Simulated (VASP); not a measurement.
Output of a VASP run:

OSZICAR:
```
       N       E                     dE             d eps       ncg     rms          rms(c)
DAV:   1     0.789068055496E+02    0.78907E+02   -0.83058E+03  1848   0.133E+03
DAV:   2    -0.225309692805E+02   -0.10144E+03   -0.97497E+02  2098   0.323E+02
DAV:   3    -0.256354237544E+02   -0.31045E+01   -0.30467E+01  2347   0.506E+01
DAV:   4    -0.256806674697E+02   -0.45244E-01   -0.44768E-01  2132   0.575E+00
DAV:   5    -0.256815761860E+02   -0.90872E-03   -0.88845E-03  2396   0.591E-01    0.251E+01
DAV:   6    -0.222761602819E+02    0.34054E+01   -0.16153E+01  2013   0.319E+01    0.968E+00
DAV:   7    -0.222226054441E+02    0.53555E-01   -0.32646E-01  2046   0.521E+00    0.587E+00
DAV:   8    -0.221985053626E+02    0.24100E-01   -0.67906E-02  1991   0.251E+00    0.400E-01
DAV:   9    -0.221972506163E+02    0.12547E-02   -0.11246E-02  2091   0.693E-01    0.198E-01
DAV:  10    -0.221969977958E+02    0.25282E-03   -0.17034E-03  2084   0.382E-01    0.287E-02
DAV:  11    -0.221969885624E+02    0.92334E-05   -0.52258E-05  2164   0.816E-02    0.185E-02
DAV:  12    -0.221969859764E+02    0.25860E-05   -0.81241E-06  2136   0.295E-02    0.826E-03
DAV:  13    -0.221969857303E+02    0.24615E-06   -0.30001E-07   996   0.695E-03
   1 F= -.22196986E+02 E0= -.22196986E+02  d E =0.000000E+00
```

**OUTCAR**
```
------------------------ aborting loop because EDIFF is reached ----------------------------------------
  FORCE on cell =-STRESS in cart. coord.  units (eV):
  Direction    XX          YY          ZZ          XY          YZ          ZX
  --------------------------------------------------------------------------------------
  Total        0.5760674      0.5760674      0.5760674      0.0000000     -0.0000000      0.0000000
  in kB       41.6139838     41.6139838     41.6139838      0.0000000     -0.0000000      0.0000000
  external PRESSURE =      41.6139838 kB  Pullay stress =       0.0000000 kB
  volume of cell :       22.18
      direct lattice vectors                 reciprocal lattice vectors
     0.000000000  2.230000000  2.230000000    -0.224215247  0.224215247  0.224215247
     2.230000000  0.000000000  2.230000000     0.224215247 -0.224215247  0.224215247
     2.230000000  2.230000000  0.000000000     0.224215247  0.224215247 -0.224215247
  FREE ENERGIE OF THE ION-ELECTRON SYSTEM (eV)
  ---------------------------------------------------
  free  energy   TOTEN  =       -22.1969857303 eV

  energy  without entropy=      -22.1969857303  energy(sigma->0) =      -22.19698573
```
(Selected blocks of OUTCAR.)

POSCAR:
```
TaC
1
    0.0000000000     2.2300000000     2.2300000000
    2.2300000000     0.0000000000     2.2300000000
    2.2300000000     2.2300000000     0.0000000000
Ta C
1 1
Direct
  0.0000000000   0.0000000000   0.0000000000
  0.5000000000   0.5000000000   0.5000000000
```

Problem. Reconstruct the remaining input files.

Solution. Several could match; the one computed here: the input of the run itself, PBE GGA, plane waves, VASP's PBE PAW potentials (set 64).

File KPOINTS:
```
Regular mesh
0
gamma
13 13 13
```

**INCAR**
```
SYSTEM = TaC
PREC = Accurate
ENCUT = 520
EDIFF = 1E-6
NELM = 100
ALGO = Normal
LREAL = .FALSE.
LASPH = .TRUE.
ISMEAR = -5
GGA = PE
LMAXMIX = 6
LWAVE = .FALSE.
LCHARG = .FALSE.
ISIF = 2
```

POTCAR, in this order: Ta_pv C (PBE.64 set). Program: vasp_std.

For a metal the tetrahedron method with Blöchl corrections gives inexact stress and forces.

The compound is TaC in the rock salt structure. The cell was not relaxed at this level. The run is one of a series of settings (ISMEAR = -5, SIGMA removed against the base run), some of them coarse on purpose. The electron count is odd and the run is not spin-polarised, which forces a metal.
